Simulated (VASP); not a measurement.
Calculation: r2SCAN meta-GGA with spin-orbit coupling, VASP's PBE PAW potentials (set 64) (plane waves; VASP).

VASP ran on this input.

### KPOINTS_OPT
```
k-points along high-symmetry lines
8
Line-mode
Reciprocal
  0.000000   0.000000   0.000000 ! GAMMA
  0.000000   0.500000   0.000000 ! X

  0.000000   0.500000   0.000000 ! X
  0.500000   0.500000   0.000000 ! M

  0.500000   0.500000   0.000000 ! M
  0.000000   0.000000   0.000000 ! GAMMA

  0.000000   0.000000   0.000000 ! GAMMA
  0.500000   0.500000   0.500000 ! R

  0.500000   0.500000   0.500000 ! R
  0.000000   0.500000   0.000000 ! X

  0.500000   0.500000   0.500000 ! R
  0.500000   0.500000   0.000000 ! M
```

File POSCAR:
```
Cu3N
1
    3.7935528356     0.0000000000     0.0000000000
    0.0000000000     3.7935528356     0.0000000000
    0.0000000000     0.0000000000     3.7935528356
Cu N
3 1
Direct
  0.0000000000   0.0000000000   0.5000000000
  0.5000000000   0.0000000000   0.0000000000
  0.0000000000   0.5000000000   0.0000000000
  0.0000000000   0.0000000000   0.0000000000
```

### KPOINTS
```
Automatic mesh
0
Gamma
5 5 5
0 0 0
```

### INCAR
```
ALGO = Normal
EDIFF = 1E-6
ENCUT = 520
GGA_COMPAT = .False.
ISMEAR = 0
LASPH = .True.
LCHARG = .False.
LMAXMIX = 4
LMIXTAU = .True.
LREAL = .False.
LSORBIT = .True.
LWAVE = .False.
MAGMOM = 0 0 0 0 0 0 0 0 0 0 0 0
METAGGA = R2SCAN
NELM = 100
PREC = Accurate
SIGMA = 0.05
SYSTEM = Cu3N
```

POTCAR, in this order: Cu N (PBE.64 set). Program: vasp_ncl.

Q: What does the run give for the energy per atom (σ→0), band gap (over mesh and band path)?

A: 
```json
{
 "energy per atom (σ→0)": "-10.188 eV/atom",
 "band gap (over mesh and band path)": "0.20 eV"
}
```

### OSZICAR
```
...
DAV:  17    -0.407504067413E+02    0.16635E-05   -0.22795E-06   858   0.137E-02    0.254E-03
DAV:  18    -0.407504071883E+02   -0.44699E-06   -0.10915E-06   744   0.131E-02
   1 F= -.40750407E+02 E0= -.40750407E+02  d E =-.905726E-16  mag=     0.0000     0.0000    -0.0000
       N       E                     dE             ncg
       N       E                     dE             ncg
       N       E                     dE             ncg
       N       E                     dE             ncg
       N       E                     dE             ncg
```

The structure comes from a computed database's Cu3N entry (Pm-3m); how it stands against other phases isn't given here. It was relaxed first.
